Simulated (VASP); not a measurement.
A run of VASP 6.6.1 is set up as follows.

INCAR

```
SYSTEM = BaHCl
ALGO     = Fast           ! electronic algorithm
EDIFF    = 1E-6           ! SCF threshold, eV
ENCUT    = 520            ! plane-wave cutoff, eV
GGA      = PE             ! functional
ISIF     = 2              ! what is computed and relaxed
ISMEAR   = -1             ! smearing method
LASPH    = .TRUE.         ! aspherical terms in the spheres
LCHARG   = .FALSE.        ! write CHGCAR
LREAL    = .FALSE.        ! projectors in reciprocal space
LWAVE    = .FALSE.        ! write WAVECAR
NBANDS   = 27             ! bands
NELM     = 80             ! most SCF steps
PREC     = Accurate       ! precision mode
SIGMA    = 0.1            ! smearing width, eV
```

The input KPOINTS:

```
k-points
0
G
  3 3 1
  0 0 0
```

Contents of POSCAR:

```
BaHCl
1.0
   -4.4907750000      0.0000000000      0.0000000000
   -0.0750730000      4.5072560000      0.0000000000
    0.0000000000      0.0000000000    -15.9448370000
Cl Ba H
2 2 2
Direct
    0.7808460719      0.7434361394      0.6459600057
    0.2400736765      0.2273538490      0.7858554465
    0.7465791027      0.7622344948      0.8519982362
    0.2627162264      0.2505899376      0.5859132959
    0.7357723999      0.2433724643      0.9365918259
    0.2001398104      0.7417998889      0.9504263355
```

Potentials or basis: VASP PAW PBE potentials, release 64 (Cl, Ba_sv, H).

Run with:

```bash
$ cat potpaw_PBE.64/Cl/POTCAR potpaw_PBE.64/Ba_sv/POTCAR potpaw_PBE.64/H/POTCAR > POTCAR
$ mpirun -np 1 vasp_std > vasp.out
```

(1) What does it give for the band gap on the k mesh?

(2) Predict the largest force.

## Answers

(1) none (metal or under the smearing width).

(2) 1.231 eV/Å.

Caveat: the k mesh is coarse (spacing up to 0.47 Å⁻¹), so the values aren't converged.

Cost: the PBE single point behind this (6 atoms in its input) needed 56 s of wall time on one MPI rank of AMD EPYC 9R45 (Zen 5). The host was shared, so the time is rough.
